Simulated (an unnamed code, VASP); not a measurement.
## SbP in VASP and in the unnamed code

The input INCAR:

```
SYSTEM = SbP
PREC = Accurate
ENCUT = 520
EDIFF = 1E-6
ISMEAR = 0
SIGMA = 0.1
LREAL = .FALSE.
LASPH = .TRUE.
NELM = 100
ALGO = Normal
ISIF = 2
LWAVE = .FALSE.
LCHARG = .FALSE.
LDIPOL = .TRUE.
IDIPOL = 3
DIPOL = 0.5 0.5 0.500
GGA = PE
IVDW = 12
NBANDS = 12
```

Contents of KPOINTS:

```
Automatic mesh
0
G
  6 6 1
  0 0 0
```

Contents of POSCAR:

```
SbP
1.0
    3.5585071308      0.0000000000      0.0000000000
   -1.7792535654      3.0817575748      0.0000000000
    0.0000000000      0.0000000000     28.0000000000
P Sb
1 1
Direct
    0.3333333333      0.6666666667      0.5241607143
    0.6666666667      0.3333333333      0.4758392857
```

Input for the unnamed code:

```yaml
crystal:
  lattice:
    - [3.5585071308, 0.0, 0.0]
    - [-1.7792535654, 3.0817575748, 0.0]
    - [0.0, 0.0, 28.0]
  atoms:
    - { symbol: P, position: [0.3333333333, 0.6666666667, 0.5241607143] }
    - { symbol: Sb, position: [0.6666666667, 0.3333333333, 0.4758392857] }
  periodic: [true, true, false]
basis:
  ecutwfc: 420
kpoints:
  mp_grid: { grid: [6, 6, 1] }
hamiltonian:
  xc: pbe
  dispersion: d3bj
scf:
  occupations: { method: gaussian, width: 0.1 }
output:
  forces: true
  stress: true
  eigenvalues: true
```

The cell was built by a generator and needn't be a form met in nature.

Alike in both runs: task single point; functional PBE; dispersion D3(BJ); k mesh 6 × 6 × 1; occupations gaussian, width 0.1 eV; no spin polarisation.

```csv
,VASP,unnamed code
version,VASP 6.6.1,unnamed code
potentials or method,"VASP PAW PBE potentials, release 64 (P, Sb)","scalar-relativistic, plane waves, PAW"
plane-wave cutoff (eV),520,420
valence electrons in the cell,10,20
```

VASP gave:

```
gap on the k mesh at the Fermi level (eV) : 1.82
least direct gap on the mesh (eV)         : 2.14
rms of the force components (eV/Å)        : 1.127
```

Q: What did the unnamed code give for the same quantities?

A: gap on the k mesh at the Fermi level (eV): 1.80; least direct gap on the mesh (eV): 2.16; rms of the force components (eV/Å): 1.063.

Atom by atom the forces differ by 0.064 eV/Å (rms over components). The two sets of potentials don't hold the same shells in valence.

Caveats: spin-orbit coupling is left out, which moves the levels of the heavy elements.
